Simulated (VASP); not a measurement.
A convergence study with VASP on Na (bcc): a few settings are varied, all else stays as given below, so the limit is that of these other settings. The cell's lengths are 1 % over those of the tabulated start, so it is off equilibrium.

```
Na
1.0
   -2.15130     2.15130     2.15130
    2.15130    -2.15130     2.15130
    2.15130     2.15130    -2.15130
Na
1
Direct
  0.00000   0.00000   0.00000
```

Calculation: PBE GGA, VASP's PBE PAW potentials (set 64) (plane waves; VASP). The last row used: LREAL = Auto, 600 eV cut-off, 10×10×10 Γ-centred mesh, first-order Methfessel-Paxton smearing of 0.10 eV, potentials Na_pv.

```tsv
setting	E (eV/atom)	pressure (GPa)	plane waves
ENCUT = 300, LREAL = .FALSE., PREC = Normal	-1.3012	-0.54	478
ENCUT = 400, LREAL = .FALSE., PREC = Normal	-1.3005	-0.68	736
ENCUT = 500, LREAL = .FALSE., PREC = Normal	-1.3007	-0.53	1048
ENCUT = 600, LREAL = .FALSE., PREC = Normal	-1.3005	-0.49	1346
ENCUT = 500, LREAL = .FALSE., PREC = Accurate	-1.3005	-0.52	1048
ENCUT = 600, LREAL = .FALSE., PREC = Accurate	-1.3005	-0.49	1346
ENCUT = 300, LREAL = Auto, PREC = Normal	-1.3012	-0.54	478
ENCUT = 400, LREAL = Auto, PREC = Normal	-1.3009	-0.69	736
ENCUT = 500, LREAL = Auto, PREC = Normal	…	-0.53	1048
ENCUT = 600, LREAL = Auto, PREC = Normal	-1.3007	-0.49	1346
ENCUT = 300, LREAL = Auto, PREC = Accurate	…	…	478
ENCUT = 400, LREAL = Auto, PREC = Accurate	-1.3005	-0.66	736
ENCUT = 500, LREAL = Auto, PREC = Accurate	-1.3006	-0.52	1048
ENCUT = 600, LREAL = Auto, PREC = Accurate	-1.3007	-0.50	1346
```

### Question
Some entries are withheld; supply them.

### Answer

- ENCUT = 500, LREAL = Auto, PREC = Normal, E (eV/atom): -1.3008
- ENCUT = 300, LREAL = Auto, PREC = Accurate, E (eV/atom): -1.3013
- ENCUT = 300, LREAL = Auto, PREC = Accurate, pressure (GPa): -0.57

Left out are rungs that failed or repeat a setting and relaxations that didn't move; long series are thinned to 24 rows.

The compound is Na in the bcc structure. The cell was not relaxed at this level.
